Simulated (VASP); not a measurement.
# Hf in VASP: further runs, part 2 of 2

VASP 6.6.1.

### 4 Relaxation of the atoms, LDA

Input file INCAR:

```
SYSTEM = Hf
PREC = Accurate ; ENCUT = 520
EDIFF = 1E-6 ; ISMEAR = -1
SIGMA = 0.1 ; LREAL = .False.
LASPH = .True. ; NELM = 100
ALGO = Normal ; ISIF = 2
LWAVE = .False. ; LCHARG = .False.
LDIPOL = .True. ; IDIPOL = 3
DIPOL = 0.5 0.5 0.500 ; GGA = CA
IBRION = 2 ; NSW = 32
EDIFFG = -0.01 ; KPAR = 2
```

Input file KPOINTS:

```
regular mesh
0
Gamma
  15 15 1
  0 0 0
```

Input file POSCAR:

```
Hf
1.0
    3.1173710871      0.0000000000      0.0000000000
   -1.5586855436      2.6997225545      0.0000000000
    0.0000000000      0.0000000000     25.8992000000
Hf
5
Direct
    0.0000000000      0.0000000000      0.3127571913
    0.3333333333      0.6666666667      0.4024890132
    0.0000000000      0.0000000000      0.5000000005
    0.3333333333      0.6666666667      0.5975109874
    0.0000000000      0.0000000000      0.6872428072
```

Potentials or basis: VASP PAW LDA potentials, release 64 (Hf_pv).

Run with:

```sh
$ cat potpaw_LDA.64/Hf_pv/POTCAR > POTCAR
$ mpirun -np 2 vasp_std > vasp.out
```

OUTCAR:

```text
SYSTEM = Hf
   PREC = Accurate
   ENCUT = 520
   EDIFF = 1E-6
   ISMEAR = -1
   LREAL = .False.
   LASPH = .True.
   NELM = 100
   ISIF = 2
   GGA = CA
   IBRION = 2
   NSW = 32
   EDIFFG = -0.01

 ion  position               nearest neighbor table
   1  0.000  0.000  0.313-   2 2.94   2 2.94   2 2.94
   2  0.333  0.667  0.402-   1 2.94   1 2.94   1 2.94   3 3.10   3 3.10   3 3.10
   3  0.000  0.000  0.500-   4 3.10   4 3.10   4 3.10   2 3.10   2 3.10   2 3.10
   4  0.333  0.667  0.598-   5 2.94   5 2.94   5 2.94   3 3.10   3 3.10   3 3.10
   5  0.000  0.000  0.687-   4 2.94   4 2.94   4 2.94

  LATTYP: Found a hexagonal cell.
 ALAT       =     3.1173710871
 C/A-ratio  =     8.3080259861

  Lattice vectors:

 A1 = (   3.1173710871,   0.0000000000,   0.0000000000)
 A2 = (  -1.5586855436,   2.6997225545,   0.0000000000)
 A3 = (   0.0000000000,   0.0000000000,  25.8992000000)

Analysis of symmetry for initial positions (statically):
=====================================================================
 Subroutine PRICEL returns:
 Original cell was already a primitive cell.

 Routine SETGRP: Setting up the symmetry group for a
 hexagonal supercell.

 Subroutine GETGRP returns: Found 12 space group operations
 (whereof 12 operations were pure point group operations)
 out of a pool of 24 trial point group operations.

The static configuration has the point symmetry D_3h.

Analysis of symmetry for dynamics (positions and initial velocities):
=====================================================================
 Subroutine PRICEL returns:
 Original cell was already a primitive cell.

 Routine SETGRP: Setting up the symmetry group for a
 hexagonal supercell.

 Subroutine GETGRP returns: Found 12 space group operations
 (whereof 12 operations were pure point group operations)
 out of a pool of 24 trial point group operations.

The dynamic configuration has the point symmetry D_3h.

 Subroutine INISYM returns: Found 12 space group operations
 (whereof 12 operations are pure point group operations),
 and found     1 'primitive' translations

----------------------------------------------------------------------------------------

                                     Primitive cell

  volume of cell :     217.9686

  direct lattice vectors                    reciprocal lattice vectors
     3.117371087  0.000000000  0.000000000     0.320783112  0.185204216  0.000000000
    -1.558685544  2.699722555  0.000000000     0.000000000  0.370408433  0.000000000
     0.000000000  0.000000000 25.899200000     0.000000000  0.000000000  0.038611231

  length of vectors
     3.117371087  3.117371087 25.899200000     0.370408433  0.370408433  0.038611231

[... 126 lines left out ...]

 number of electron      49.9999993 magnetization

 Free energy of the ion-electron system (eV)
  ---------------------------------------------------
  ext. energy  EPLUGINS =         0.00000000
  ---------------------------------------------------
  free energy    TOTEN  =       -51.53504910 eV

  energy without entropy =      -51.35678281  energy(sigma->0) =      -51.44591596

------------------------ aborting loop because EDIFF is reached ----------------------------------------

  FORCE on cell =-STRESS in cart. coord.  units (eV):
  Direction    XX          YY          ZZ          XY          YZ          ZX
  --------------------------------------------------------------------------------------
  -------------------------------------------------------------------------------------
  Total       -1.4593745     -1.4593745     -0.0328715      0.0000000      0.0000000      0.0000000
  in kB      -10.7271251    -10.7271251     -0.2416219      0.0000000      0.0000000      0.0000000
  external PRESSURE =      -7.2319574 kB  Pullay stress =       0.0000000 kB

 VOLUME and BASIS-vectors are now :
 -----------------------------------------------------------------------------
  energy-cutoff  :      520.00
  volume of cell :      217.97
      direct lattice vectors                 reciprocal lattice vectors
     3.117371087  0.000000000  0.000000000     0.320783112  0.185204216  0.000000000
    -1.558685544  2.699722555  0.000000000     0.000000000  0.370408433  0.000000000
     0.000000000  0.000000000 25.899200000     0.000000000  0.000000000  0.038611231

 POSITION                                       TOTAL-FORCE (eV/Angst)
 -----------------------------------------------------------------------------------
      0.00000      0.00000      8.10016         0.000000     -0.000000      0.011906
     -0.00000      1.79982     10.42414        -0.000000      0.000000     -0.018283
      0.00000      0.00000     12.94960         0.000000      0.000000      0.000000
     -0.00000      1.79982     15.47506        -0.000000      0.000000      0.018283
      0.00000      0.00000     17.79904         0.000000     -0.000000     -0.011906
 -----------------------------------------------------------------------------------
    total drift:                                0.000000     -0.000000      0.000009

  FREE ENERGIE OF THE ION-ELECTRON SYSTEM (eV)
  ---------------------------------------------------
  free  energy   TOTEN  =       -51.5350491023 eV

  energy  without entropy=      -51.3567828119  energy(sigma->0) =      -51.44591596

--------------------------------------- Ionic step        2  -------------------------------------------

 number of electron      49.9999993 magnetization

 dipolmoment           0.000000      0.000000      0.000000 electrons x Angstroem

 Free energy of the ion-electron system (eV)
  ---------------------------------------------------
  ext. energy  EPLUGINS =         0.00000000
  ---------------------------------------------------
  free energy    TOTEN  =       -51.53508207 eV

  energy without entropy =      -51.35710241  energy(sigma->0) =      -51.44609224

 E-fermi :   0.2299     XC(G=0):  -6.4352

 val. band max:        0.2199380535   @ k =   0.3333   0.2667   0.0000
 cond. band min:       0.2310199308   @ k =   0.3333   0.2000   0.0000
 fundamental gap:      0.0110818773
 Fermi energy:         0.2298856609

 k-point     1 :       0.0000    0.0000    0.0000
  band No.  band energies     occupation
      1     -30.6466      2.00000
      2     -30.5843      2.00000
      3     -30.1986      2.00000
      4     -29.8604      2.00000
      5     -29.8604      2.00000
      6     -29.8601      2.00000
[... 781 lines left out ...]
     29       0.7625      0.00968
     30       1.2537      0.00007

 [... further k-points ...]

------------------------ aborting loop because EDIFF is reached ----------------------------------------

 vacuum level on the upper side and lower side of the slab       (xc-potential included)        -0.101        -0.101

  FORCE on cell =-STRESS in cart. coord.  units (eV):
  Direction    XX          YY          ZZ          XY          YZ          ZX
  --------------------------------------------------------------------------------------
  -------------------------------------------------------------------------------------
  Total       -1.4516015     -1.4516015     -0.0081880      0.0000000      0.0000000     -0.0000000
  in kB      -10.6699895    -10.6699895     -0.0601860      0.0000000      0.0000000     -0.0000000
  external PRESSURE =      -7.1333883 kB  Pullay stress =       0.0000000 kB

 VOLUME and BASIS-vectors are now :
 -----------------------------------------------------------------------------
  energy-cutoff  :      520.00
  volume of cell :      217.97
      direct lattice vectors                 reciprocal lattice vectors
     3.117371087  0.000000000  0.000000000     0.320783112  0.185204216  0.000000000
    -1.558685544  2.699722555  0.000000000     0.000000000  0.370408433  0.000000000
     0.000000000  0.000000000 25.899200000     0.000000000  0.000000000  0.038611231

 POSITION                                       TOTAL-FORCE (eV/Angst)
 -----------------------------------------------------------------------------------
     -1.55869      2.69972      8.10074         0.000000     -0.000000      0.003294
     -0.00000      1.79982     10.42326        -0.000000     -0.000000     -0.006485
      0.00000      0.00000     12.94960         0.000000     -0.000000      0.000000
     -0.00000      1.79982     15.47594        -0.000000      0.000000      0.006485
     -1.55869      2.69972     17.79846         0.000000     -0.000000     -0.003294
 -----------------------------------------------------------------------------------
    total drift:                                0.000000     -0.000000      0.000009

  FREE ENERGIE OF THE ION-ELECTRON SYSTEM (eV)
  ---------------------------------------------------
  free  energy   TOTEN  =       -51.5350820689 eV

  energy  without entropy=      -51.3571024147  energy(sigma->0) =      -51.44609224

 reached required accuracy - stopping structural energy minimisation

 vacuum level on the upper side and lower side of the slab         4.721         4.721
```

Wall time 2.2 min (2 MPI ranks of Intel Xeon 6975P-C (Granite Rapids), shared host); peak memory 0.32 GiB.

What came out:

* Free energy: -51.5351 eV
* Energy gained by relaxing: 0.0 meV/atom
* Ionic steps: 2
* Largest force after relaxing: 0.006 eV/Å
* Band gap on the k mesh: zero (bands 25 and 26 overlap by 1.55 eV)

Forces on the atoms (eV/Å):
```
Hf   0.000  0.000  0.003
Hf   0.000  0.000 -0.006
Hf   0.000  0.000  0.000
Hf   0.000  0.000  0.006
Hf   0.000  0.000 -0.003
```

Final structure:
```
CELL_PARAMETERS angstrom
3.11737 0.00000 0.00000
-1.55869 2.69972 0.00000
0.00000 0.00000 25.89920
ATOMIC_POSITIONS crystal
Hf 0.00000 0.00000 0.31278
Hf 0.33333 0.66667 0.40246
Hf 0.00000 0.00000 0.50000
Hf 0.33333 0.66667 0.59754
Hf 0.00000 0.00000 0.68722
```

Caveat: the highest band is partly filled, so the run has too few bands; spin-orbit coupling is left out, which moves the levels of the heavy elements.

### 5 Summary

```tsv
task	spin	cell	gap on the mesh (eV)	largest force (eV/Å)
single point	non-collinear, zero start, SOC	as given, atomic positions A	-	0.03
relaxation of the atoms	off	atoms relaxed, atomic positions B	none	-
relaxation of the atoms	off	atoms relaxed, atomic positions A	none	0.01
```

Alike in all rows: level LDA; potentials or basis VASP PAW LDA potentials, release 64 (Hf_pv); k mesh 15 × 15 × 1; cutoff (eV) 520; smearing fermi-dirac 0.1 eV.

Caveats: the highest band is partly filled, so the run has too few bands (at least some runs); spin-orbit coupling is left out, which moves the levels of the heavy elements (at least some runs).

Absolute energies hang on the potentials; compare differences alone.
